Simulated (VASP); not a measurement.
These are PBE GGA, VASP's PBE PAW potentials (set 64) (plane waves; VASP) values and carry that method's errors.

A VASP calculation is set up with these files.

**INCAR**
```
! general
SYSTEM  = ZnTe
PREC    = Accurate
ENCUT   = 520
LREAL   = .FALSE.
LASPH   = .TRUE.

! electronic loop
EDIFF   = 1E-6
NELM    = 100
ALGO    = Normal
LMAXMIX = 4

! smearing
ISMEAR  = 0
SIGMA   = 0.05

! functional
GGA     = PE

! output
LWAVE   = .FALSE.
LCHARG  = .TRUE.
```

KPOINTS:
```
Automatic mesh
0
Gamma
7 7 7
0 0 0
```

File POSCAR:
```
ZnTe
1
    0.0000000000     3.0919258244     3.0919258244
    3.0919258244    -0.0000000000     3.0919258244
    3.0919258244     3.0919258244     0.0000000000
Zn Te
1 1
Direct
  0.0000000000   0.0000000000   0.0000000000
  0.2500000000   0.2500000000   0.2500000000
```

POTCAR, in this order: Zn Te (PBE.64 set). Program: vasp_std.

Unless said otherwise, spin-orbit coupling is left out, though it shifts the bands of the heavy elements here.

### Question
Estimate the energy per atom (σ→0), band gap (on the k-mesh).

### Answer

```yaml
energy per atom (σ→0): -2.593 eV/atom
band gap (on the k-mesh): 1.06 eV
```

**OSZICAR**
```
...
DAV:   6    -0.519524197635E+01    0.16575E+00   -0.58206E-01   641   0.215E+01    0.357E+00
DAV:   7    -0.518536467362E+01    0.98773E-02   -0.11002E-01   580   0.382E+00    0.142E+00
DAV:   8    -0.518542952763E+01   -0.64854E-04   -0.45706E-03   654   0.686E-01    0.378E-01
DAV:   9    -0.518568023249E+01   -0.25070E-03   -0.10444E-03   575   0.326E-01    0.127E-01
DAV:  10    -0.518569882959E+01   -0.18597E-04   -0.74661E-05   620   0.876E-02    0.983E-02
DAV:  11    -0.518575548946E+01   -0.56660E-04   -0.97625E-05   545   0.670E-02    0.541E-02
DAV:  12    -0.518575609681E+01   -0.60735E-06   -0.42771E-06   635   0.318E-02
   1 F= -.51857561E+01 E0= -.51857561E+01  d E =-.146582E-15
```

The compound is ZnTe in the zinc blende structure. It was relaxed first.
